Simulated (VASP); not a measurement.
Relaxed, unreconstructed slabs of BaTe (rock salt). These are PBEsol GGA, VASP's PBE PAW potentials (set 64) (plane waves; VASP) values and carry that method's errors.

Slab and bulk use different k-meshes, so the surface energy is good to a few per cent at best.

Problem. Order the faces (110) [8 atoms], (100) [8 atoms] by surface energy, lowest first.

Solution. (100) [8 atoms] (0.29 J/m²), (110) [8 atoms] (0.55 J/m²)

Runs of the series that failed, ran out of time, didn't relax or are held back are left out, and each face is given by its thickest slab.

The cell is a thin slab with vacuum, built from BaTe (rock salt).
